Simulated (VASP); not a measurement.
Computed with PBE GGA, VASP's PBE PAW potentials (set 64) (plane waves; VASP).

Input for VASP

### POSCAR
```
Mg16Si
6.4205940
  0.9999999793   0.0000000000   0.0000000000
  0.4999999118   0.8660253924   0.0000000000
  0.0000000000   0.0000000000   3.3347023480
Mg Si
16 1
Cart
  0.9999994530   0.2924690196   1.0362975826
  0.4999994637   0.2886748421   1.0395869837
  1.2467135554   0.7197904496   1.0362975826
  0.7532852738   0.7197904496   1.0362975826
  0.0000000000   0.0000000000   1.4407543239
  0.4999999895   0.0023327910   1.4530013681
  0.2520202123   0.4318463007   1.4530013681
  0.7479796894   0.4318463007   1.4530013681
  0.9999994526   0.2977782619   1.8529073478
  0.4999994637   0.2886748421   1.9377014341
  1.2421156169   0.7171358284   1.8529073478
  0.7578832128   0.7171358284   1.8529073478
  0.0000000000   0.0000000000   2.1960870850
  0.9999999015   0.8646419147   2.3671250706
  1.2488018083   0.4337044350   2.3671250706
  0.7511980722   0.4337044350   2.3671250706
  0.0000000000   0.0000000000   2.5853727207
```

KPOINTS:
```
Automatic mesh
0
Gamma
5 5 1
0 0 0
```

INCAR:
```
ALGO  =  Normal
DIPOL  =  0.5 0.5 0.5
EDIFF  =  1E-6
ENCUT  =  400
GGA  =  PE
IDIPOL  =  3
ISMEAR  =  1
LASPH  =  .TRUE.
LCHARG  =  .FALSE.
LDIPOL  =  .TRUE.
LORBIT  =  11
LREAL  =  .FALSE.
LVHAR  =  .TRUE.
LWAVE  =  .FALSE.
NELM  =  100
NELMIN  =  4
PREC  =  Normal
SIGMA  =  0.1
SYSTEM  =  Mg16Si
```

POTCAR, in this order: Mg Si (PBE.64 set). Program: vasp_std. Read from the step before: WAVECAR.

### Question
Predict the energy per atom (σ→0), band gap (on the k-mesh).

### Answer

| Item | Value |
|---|---|
| energy per atom (σ→0) | -1.479 eV/atom |
| band gap (on the k-mesh) | none (metal, semimetal or under 0.01 eV) |

**OSZICAR**
```
       N       E                     dE             d eps       ncg     rms          rms(c)
DAV:   1    -0.251392423801E+02   -0.25139E+02   -0.14479E-05   318   0.162E-02    0.278E-03
DAV:   2    -0.251392433075E+02   -0.92740E-06   -0.17623E-05   312   0.172E-02    0.394E-03
DAV:   3    -0.251392410250E+02    0.22825E-05   -0.18651E-05   245   0.164E-02    0.160E-03
DAV:   4    -0.251392405088E+02    0.51617E-06   -0.31347E-06   272   0.776E-03
   1 F= -.25139241E+02 E0= -.25140659E+02  d E =0.425452E-02
```

The cell is a thin slab with vacuum, built from Mg (hcp): (001) face, Si adsorbed.
